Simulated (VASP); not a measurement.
VASP runs on ZrC (space group Fm-3m) share one base input (PBEsol GGA, plane waves, VASP's PBE PAW potentials (set 64)) and change the settings named in each case.

KPOINTS:
```
K-points
0
gamma
  10 10 10
0 0 0
```

File POSCAR:
```
ZrC
4.70
  0.0000000000   0.5000000000   0.5000000000
  0.5000000000   0.0000000000   0.5000000000
  0.5000000000   0.5000000000   0.0000000000
Zr C
1 1
Cartesian
  0.0000000000   0.0000000000   0.0000000000
  0.5000000000   0.5000000000   0.5000000000
```

### INCAR
```
# general
SYSTEM  = ZrC
PREC    = Accurate
ENCUT   = 400
LREAL   = .False.
LASPH   = .True.

# electronic loop
EDIFF   = 1E-6
NELM    = 100
ALGO    = Normal
LMAXMIX = 4

# smearing
ISMEAR  = -1
SIGMA   = 0.136

# functional
GGA     = PS

# ions
ISIF    = 2

# output
LWAVE   = .False.
LCHARG  = .False.
```

POTCAR, in this order: Zr_sv C (PBE.64 set). Program: vasp_std.

```tsv
change	E(σ→0) (eV/atom)	pressure (GPa)	−TS (eV)
base run	-10.2845	-5.05	-0.0217
GGA removed, POTCAR Zr_sv C (LDA.64 set)	-10.6298	-8.84	-0.0218
GGA_COMPAT = .FALSE., LNONCOLLINEAR = .TRUE., LSORBIT = .TRUE., MAGMOM = 0.0 0.0 0.0 0.0 0.0 0.0, program vasp_ncl	-10.3193	…	…
KPOINTS 1×1×1 Γ-centred mesh	-1.0138	84.90	-1.1058
```

What belongs in the gaps?

- GGA_COMPAT = .FALSE., LNONCOLLINEAR = .TRUE., LSORBIT = .TRUE., MAGMOM = 0.0 0.0 0.0 0.0 0.0 0.0, program vasp_ncl, pressure (GPa): -5.09
- GGA_COMPAT = .FALSE., LNONCOLLINEAR = .TRUE., LSORBIT = .TRUE., MAGMOM = 0.0 0.0 0.0 0.0 0.0 0.0, program vasp_ncl, −TS (eV): -0.0216

Energies of different potentials or functionals have different zeros.  At 400 eV the pressure can carry a Pulay error.

Left out are runs that ran out of time, are held back, or changed the cell or the kind of run, fixed moments of cells without a moment, rows past the twelfth, gaps on odd meshes, pressures of charged cells and columns that move by less than the noise.

The structure is a typed ZrC crystal (Fm-3m). The cell was not relaxed at this level.
